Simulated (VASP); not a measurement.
# SbRh (rocksalt type) (Fm-3m) in VASP: single point with PBE

Aim: the single point of SbRh (rocksalt type) with PBE.

All numbers are computed with VASP 6.6.1; they aren't measurements. Logs are shortened: lines on timing, memory, paths and dates and some standing lists are left out, and cuts for length are marked.

## Step 1: The cell of the first run

It takes space group Fm-3m (No. 225, cubic). The conventional cell has a = 5.388 Å, b = 5.388 Å, c = 5.388 Å, α = 90.00°, β = 90.00°, γ = 90.00°. Within 3.6 Å of Rh (site symmetry m-3m) lie 6 Sb at 2.69 Å. Within 3.6 Å of Sb (site symmetry m-3m) lie 6 Rh at 2.69 Å.

## Step 2: Single point, PBE (19.55 Å³/atom)

INCAR reads:

```
SYSTEM = SbRh
  ALGO = Normal
  EDIFF = 1E-6
  ENCUT = 500
  GGA = PE
  GGA_COMPAT = .False.
  ISIF = 2
  ISMEAR = -1
  LASPH = .True.
  LCHARG = .True.
  LELF = .True.
  LREAL = .False.
  LVHAR = .True.
  LWAVE = .False.
  NBANDS = 17
  NELM = 120
  PREC = Accurate
  SIGMA = 0.08
```

KPOINTS reads:

```
k-points
0
Gamma
  12 12 12
  0 0 0
```

POSCAR reads:

```
SbRh
1.0
    0.0000000000      2.6937855036      2.6937855036
    2.6937855036      0.0000000000      2.6937855036
    2.6937855036      2.6937855036      0.0000000000
Rh Sb
1 1
Direct
    0.0000000000      0.0000000000      0.0000000000
    0.5000000000      0.5000000000      0.5000000000
```

Potentials or basis: VASP PAW PBE potentials, release 64 (Rh_pv, Sb).

Launch:

```
$ cat potpaw_PBE.64/Rh_pv/POTCAR potpaw_PBE.64/Sb/POTCAR > POTCAR
$ mpirun -np 1 vasp_std > vasp.out
```

OUTCAR:

```text
SYSTEM = SbRh
   EDIFF = 1E-6
   ENCUT = 500
   GGA = PE
   ISIF = 2
   ISMEAR = -1
   LASPH = .True.
   LREAL = .False.
   NELM = 120
   PREC = Accurate

 ion  position               nearest neighbor table
   1  0.000  0.000  0.000-   2 2.69   2 2.69   2 2.69   2 2.69   2 2.69   2 2.69
   2  0.500  0.500  0.500-   1 2.69   1 2.69   1 2.69   1 2.69   1 2.69   1 2.69

  LATTYP: Found a face centered cubic cell.
 ALAT       =     5.3875710072

  Lattice vectors:

 A1 = (   0.0000000000,   2.6937855036,   2.6937855036)
 A2 = (   2.6937855036,   0.0000000000,   2.6937855036)
 A3 = (   2.6937855036,   2.6937855036,   0.0000000000)

Analysis of symmetry for initial positions (statically):
=====================================================================
 Subroutine PRICEL returns:
 Original cell was already a primitive cell.

 Routine SETGRP: Setting up the symmetry group for a
 face centered cubic supercell.

 Subroutine GETGRP returns: Found 48 space group operations
 (whereof 48 operations were pure point group operations)
 out of a pool of 48 trial point group operations.

The static configuration has the point symmetry O_h .

Analysis of symmetry for dynamics (positions and initial velocities):
=====================================================================
 Subroutine PRICEL returns:
 Original cell was already a primitive cell.

 Routine SETGRP: Setting up the symmetry group for a
 face centered cubic supercell.

 Subroutine GETGRP returns: Found 48 space group operations
 (whereof 48 operations were pure point group operations)
 out of a pool of 48 trial point group operations.

The dynamic configuration has the point symmetry O_h .

 Subroutine INISYM returns: Found 48 space group operations
 (whereof 48 operations are pure point group operations),
 and found     1 'primitive' translations

----------------------------------------------------------------------------------------

                                     Primitive cell

  volume of cell :      39.0948

  direct lattice vectors                    reciprocal lattice vectors
     0.000000000  2.693785504  2.693785504    -0.185612403  0.185612403  0.185612403
     2.693785504  0.000000000  2.693785504     0.185612403 -0.185612403  0.185612403
     2.693785504  2.693785504  0.000000000     0.185612403  0.185612403 -0.185612403

  length of vectors
     3.809587993  3.809587993  3.809587993     0.321490112  0.321490112  0.321490112

  position of ions in fractional coordinates (direct lattice)
     0.000000000  0.000000000  0.000000000
     0.500000000  0.500000000  0.500000000

  ion indices of the primitive-cell ions
   primitive index   ion index
                 1           1
                 2           2

----------------------------------------------------------------------------------------

 KPOINTS: k-points

Automatic generation of k-mesh.
 Grid dimensions read from file:
 generate k-points for:   12   12   12

 Generating k-lattice:

  Cartesian coordinates                     Fractional coordinates (reciprocal lattice)
    -0.015467700  0.015467700  0.015467700     0.083333333  0.000000000  0.000000000
     0.015467700 -0.015467700  0.015467700     0.000000000  0.083333333  0.000000000
     0.015467700  0.015467700 -0.015467700     0.000000000  0.000000000  0.083333333

  Length of vectors
     0.026790843  0.026790843  0.026790843

  Shift w.r.t. Gamma in fractional coordinates (k-lattice)
     0.000000000  0.000000000  0.000000000

 Subroutine IBZKPT returns following result:
 ===========================================

 Found     72 irreducible k-points:

 Following reciprocal coordinates:
            Coordinates               Weight
  0.000000  0.000000  0.000000      1.000000
  0.083333  0.000000  0.000000      8.000000
  0.166667  0.000000  0.000000      8.000000
  0.250000  0.000000  0.000000      8.000000
  0.333333  0.000000  0.000000      8.000000
  0.416667  0.000000  0.000000      8.000000
[... 16 lines left out ...]
  0.500000  0.166667  0.000000     24.000000
 -0.416667  0.166667  0.000000     24.000000
 [... further k-points ...]
   k-points           NKPTS =     72   k-points in BZ     NKDIM =     72   number of bands    NBANDS=     17
   number of dos      NEDOS =    301   number of ions     NIONS =      2
   total plane-waves  NPLWV =  21952
   dimension x,y,z NGX =    28 NGY =   28 NGZ =   28
   dimension x,y,z NGXF=    56 NGYF=   56 NGZF=   56
   ions per type =               1   1
   NGX,Y,Z   is equivalent  to a cutoff of  12.22, 12.22, 12.22 a.u.
   NGXF,Y,Z  is equivalent  to a cutoff of  24.44, 24.44, 24.44 a.u.
 SYSTEM =  SbRh
   PREC   = accura    normal or accurate (medium, high low for compatibility)
   ISTART =      0    job   : 0-new  1-cont  2-samecut
   ICHARG =      2    charge: 1-file 2-atom 10-const
   ISPIN  =      1    spin polarized calculation?
   LNONCOLLINEAR =      F non collinear calculations
   LSORBIT =      F    spin-orbit coupling
   LASPH  =      T    aspherical Exc in radial PAW
   ENCUT  =  500.0 eV  36.75 Ry    6.06 a.u.   6.95  6.95  6.95*2*pi/ulx,y,z
   NELM   =    120;   NELMIN=  2; NELMDL= -5     # of ELM steps
   EDIFF  = 0.1E-05   stopping-criterion for ELM
   LREAL  =      F    real-space projection
   EDIFFG = 0.1E-04   stopping-criterion for IOM
   NSW    =      0    number of steps for IOM
   IBRION =     -1    ionic relax: 0-MD 1-quasi-New 2-CG
   NFREE  =      0    steps in history (QN), initial steepest desc. (CG)
   ISIF   =      2    stress and relaxation
   ISYM   =      2    0-nonsym 1-usesym 2-fastsym
   POTIM  = 0.5000    time-step for ionic-motion
   TEBEG  =    0.0;   TEEND  =   0.0 temperature during run
   PSTRESS=    0.0 pullay stress
   NELECT =      20.0000    total number of electrons
   NUPDOWN=      -1.0000    fix difference up-down
   EMIN   =  10.00;   EMAX   =-10.00  energy-range for DOS
   EFERMI =   0.00;   METHOD = LEGACY
   ISMEAR =    -1;   SIGMA  =   0.08  broadening in eV -4-tet -1-fermi 0-gaus
   EFERMI_NEDOS =   21; number of points for ismear=-14 and -15
   IALGO  =     38    algorithm
   IMIX   =      4    mixing-type and parameters
     AMIX     =   0.40;   BMIX     =  1.00
     AMIX_MAG =   1.60;   BMIX_MAG =  1.00
  volume/ion in A,a.u.               =      19.55       131.91
  Fermi-wavevector in a.u.,A,eV,Ry     =   1.309318  2.474252 23.324654  1.714314
  Thomas-Fermi vector in A             =   2.439925
   LORBIT       =      0    0 simple, 1 ext, 2 COOP (PROOUT), +10 PAW based schemes
   GGA     = PE    functional components
   LHFCALC =     F    Hartree Fock is set to
   AEXX    =    0.0000 exact exchange contribution
   IVDW    =     0    specifies the selected vdW correction
   LEPSILON=     F    determine dielectric tensor
   LRPA    =     F    only Hartree local field effects (RPA)
 non-spin polarized calculation
  energy-cutoff  :      500.00
  volume of cell :       39.09
 maximum number of plane-waves:      1018
   NGX = 13   NGY = 13   NGZ = 13

 number of electron      19.9999998 magnetization

 Free energy of the ion-electron system (eV)
  ---------------------------------------------------
  ext. energy  EPLUGINS =         0.00000000
  ---------------------------------------------------
  free energy    TOTEN  =       -11.60457052 eV

  energy without entropy =      -11.57263929  energy(sigma->0) =      -11.58860491

 E-fermi :   9.8447     XC(G=0): -11.6570

 val. band max:        9.8335898798   @ k =  -0.4167   0.4167   0.0833
 cond. band min:       9.8530921088   @ k =   0.2500   0.0833   0.0000
 fundamental gap:      0.0195022290
 Fermi energy:         9.8446882394

 k-point     1 :       0.0000    0.0000    0.0000
  band No.  band energies     occupation
      1     -36.1030      2.00000
      2     -36.1030      2.00000
      3     -36.1030      2.00000
      4      -2.1789      2.00000
      5       7.4439      2.00000
      6       7.4439      2.00000
[... 9 lines left out ...]
     16      20.5336      0.00000
     17      20.5336      0.00000

 k-point     2 :       0.0833    0.0000    0.0000
  band No.  band energies     occupation
      1     -36.1041      2.00000
      2     -36.1030      2.00000
      3     -36.1030      2.00000
      4      -2.0725      2.00000
      5       7.3212      2.00000
      6       7.3614      2.00000
[... 9 lines left out ...]
     16      20.3274      0.00000
     17      20.3720      0.00000

 k-point     3 :       0.1667    0.0000    0.0000
  band No.  band energies     occupation
      1     -36.1071      2.00000
      2     -36.1029      2.00000
      3     -36.1029      2.00000
      4      -1.7584      2.00000
      5       6.8966      2.00000
      6       6.9680      2.00000
[... 9 lines left out ...]
     16      19.5397      0.00000
     17      20.5100      0.00000

 k-point     4 :       0.2500    0.0000    0.0000
  band No.  band energies     occupation
      1     -36.1111      2.00000
      2     -36.1028      2.00000
      3     -36.1028      2.00000
      4      -1.2553      2.00000
      5       6.0835      2.00000
      6       6.5260      2.00000
[... 9 lines left out ...]
     16      20.0556      0.00000
     17      21.1611      0.00000
[... 343 lines left out ...]
      1     -36.1155      2.00000
      2     -36.1049      2.00000
      3     -36.1048      2.00000
      4      -0.2046      2.00000
      5       4.7328      2.00000
      6       6.0241      2.00000
[... 9 lines left out ...]
     16      20.0206      0.00000
     17      22.6485      0.00000

 k-point    23 :       0.5000    0.1667    0.0000
  band No.  band energies     occupation
      1     -36.1174      2.00000
      2     -36.1055      2.00000
      3     -36.1042      2.00000
      4       0.2987      2.00000
      5       4.1462      2.00000
      6       5.8180      2.00000
[... 9 lines left out ...]
     16      20.8288      0.00000
     17      22.6150      0.00000

 k-point    24 :      -0.4167    0.1667    0.0000
  band No.  band energies     occupation
      1     -36.1176      2.00000
      2     -36.1063      2.00000
      3     -36.1034      2.00000
      4       0.4105      2.00000
      5       3.9964      2.00000
      6       5.8316      2.00000
[... 9 lines left out ...]
     16      21.5755      0.00000
     17      22.7147      0.00000

 [... further k-points ...]

------------------------ aborting loop because EDIFF is reached ----------------------------------------

  FORCE on cell =-STRESS in cart. coord.  units (eV):
  Direction    XX          YY          ZZ          XY          YZ          ZX
  --------------------------------------------------------------------------------------
  -------------------------------------------------------------------------------------
  Total        0.5610941      0.5610941      0.5610941     -0.0000000      0.0000000      0.0000000
  in kB       22.9946758     22.9946758     22.9946758     -0.0000000      0.0000000      0.0000000
  external PRESSURE =      22.9946758 kB  Pullay stress =       0.0000000 kB

 VOLUME and BASIS-vectors are now :
 -----------------------------------------------------------------------------
  energy-cutoff  :      500.00
  volume of cell :       39.09
      direct lattice vectors                 reciprocal lattice vectors
     0.000000000  2.693785504  2.693785504    -0.185612403  0.185612403  0.185612403
     2.693785504  0.000000000  2.693785504     0.185612403 -0.185612403  0.185612403
     2.693785504  2.693785504  0.000000000     0.185612403  0.185612403 -0.185612403

 POSITION                                       TOTAL-FORCE (eV/Angst)
 -----------------------------------------------------------------------------------
      0.00000      0.00000      0.00000        -0.000000      0.000000     -0.000000
      2.69379      2.69379      2.69379         0.000000     -0.000000      0.000000
 -----------------------------------------------------------------------------------
    total drift:                               -0.000000      0.000000      0.000000

  FREE ENERGIE OF THE ION-ELECTRON SYSTEM (eV)
  ---------------------------------------------------
  free  energy   TOTEN  =       -11.6045705235 eV

  energy  without entropy=      -11.5726392871  energy(sigma->0) =      -11.58860491
```

Wall time 42 s (1 thread of Intel Xeon (Emerald Rapids), shared host); peak memory 0.19 GiB.

Results:

| Quantity | Value |
| --- | --- |
| Free energy | -11.6046 eV |
| Pressure | 2.3 GPa |
| Band gap on the k mesh | zero (bands 10 and 11 overlap by 2.92 eV) |

Levels at points of the mesh, in eV from the Fermi level:
```
           k point  band 7  band 8  band 9  band 10  band 11  band 12  band 13  band 14
(0.00, 0.00, 0.00)   -2.40   -2.28   -2.28     1.81     1.81     1.81     7.26     8.16
(0.50, 0.00, 0.00)   -4.01   -1.60   -1.60    -0.86     4.74     5.17     5.17     6.47
(0.50, 0.50, 0.00)   -1.87   -1.25   -1.25    -1.10    -1.10    -0.05     3.07     7.46
```

Caveat: spin-orbit coupling is left out, which moves the levels of the heavy elements.
